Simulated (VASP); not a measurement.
Consider the following.

```xyz
24
Lattice="5.0374 0.0000 0.0000 0.0000 8.9947 0.0000 0.0000 0.0000 5.3407" Properties=species:S:1:pos:R:3 pbc="T T T"
Ti     0.6947     3.3373     2.1500
Ti     4.3427     5.6574     3.1906
Ti     1.8240     5.6574     4.8204
Ti     3.2134     3.3373     0.5203
Ti     3.2134     1.1600     3.1906
Ti     1.8240     7.8346     2.1500
Ti     4.3427     7.8346     0.5203
Ti     0.6947     1.1600     4.8204
O      2.3409     2.4260     2.0828
O      2.6965     6.5687     3.2579
O      0.1778     6.5687     4.7531
O      4.8596     2.4260     0.5875
O      4.8596     2.0714     3.2579
O      0.1778     6.9233     2.0828
O      2.6965     6.9233     0.5875
O      2.3409     2.0714     4.7531
O      4.1137     0.0943     4.5459
O      0.9237     8.9004     0.7947
O      3.4424     8.9004     1.8756
O      1.5950     0.0943     3.4651
O      1.5950     4.4031     0.7947
O      3.4424     4.5916     4.5459
O      0.9237     4.5916     3.4651
O      4.1137     4.4031     1.8756
```

These are PBE GGA, VASP's PBE PAW potentials (set 64) (plane waves; VASP) values and carry that method's errors. Settings: LREAL = Auto, 400 eV cut-off, 3×2×3 Γ-centred mesh, Gaussian smearing of 0.010 eV, potentials Ti_sv O.

At this cut-off the stress carries a Pulay error, which pulls relaxed volumes low.

Problem. The ions are relaxed. Which structure does the run end with?

Solution. 
```xyz
24
Lattice="5.0374 0.0000 0.0000 0.0000 8.9947 0.0000 0.0000 0.0000 5.3407" Properties=species:S:1:pos:R:3 pbc="T T T"
Ti     0.6908     3.3334     2.1459
Ti     4.3466     5.6613     3.1948
Ti     1.8279     5.6613     4.8162
Ti     3.2095     3.3334     0.5245
Ti     3.2095     1.1640     3.1948
Ti     1.8279     7.8307     2.1459
Ti     4.3466     7.8307     0.5245
Ti     0.6908     1.1640     4.8162
O      2.3160     2.3940     2.0545
O      2.7214     6.6007     3.2862
O      0.2027     6.6007     4.7248
O      4.8347     2.3940     0.6159
O      4.8347     2.1034     3.2862
O      0.2027     6.8913     2.0545
O      2.7214     6.8913     0.6159
O      2.3160     2.1034     4.7248
O      4.0766     0.0712     4.5331
O      0.9608     8.9235     0.8075
O      3.4795     8.9235     1.8628
O      1.5579     0.0712     3.4779
O      1.5579     4.4261     0.8075
O      3.4795     4.5686     4.5331
O      0.9608     4.5686     3.4779
O      4.0766     4.4261     1.8628
```
Space group Pbca (61), at a tolerance of 0.03 Å.

Problem. How much energy does the relaxation gain?

Solution. The energy (σ→0) changes by -4.4 meV/atom, in 23 ionic steps.

```
step  E(σ→0) (eV)  max force (eV/Å)  pressure (GPa)  volume (Å³)
----  -----------  ----------------  --------------  -----------
1       -213.9011             0.557           15.62       241.98
2       -213.9667             0.376           14.29       241.98
3       -213.9679             0.306           14.44       241.98
4       -213.9871             0.196           14.07       241.98
5       -213.9887             0.129           14.14       241.98
6       -213.9962             0.071           14.04       241.98
7       -213.9972             0.061           14.00       241.98
8       -213.9999             0.052           13.92       241.98
9       -214.0033             0.060           13.70       241.98
10      -214.0039             0.083           13.63       241.98
11      -214.0044             0.042           13.65       241.98
12      -214.0049             0.044           13.71       241.98
13      -214.0049             0.035           13.70       241.98
14      -214.0056             0.023           13.71       241.98
15      -214.0057             0.029           13.72       241.98
16      -214.0061             0.021           13.69       241.98
17      -214.0062             0.023           13.67       241.98
18      -214.0064             0.034           13.64       241.98
19      -214.0064             0.027           13.65       241.98
20      -214.0067             0.015           13.65       241.98
21      -214.0068             0.016           13.65       241.98
22      -214.0068             0.020           13.66       241.98
23      -214.0070             0.010           13.63       241.98
```

The structure is brookite TiO2, from a computed database's entry, with the cell compressed. This run relaxes the ions in that fixed cell, so a pressure of about 14 GPa remains. Symmetry was kept, so distortions that lower it aren't found. The run is one of a series of settings (EDIFFG = -0.01, IBRION = 2, NSW = 50 against the base run), some of them coarse on purpose.
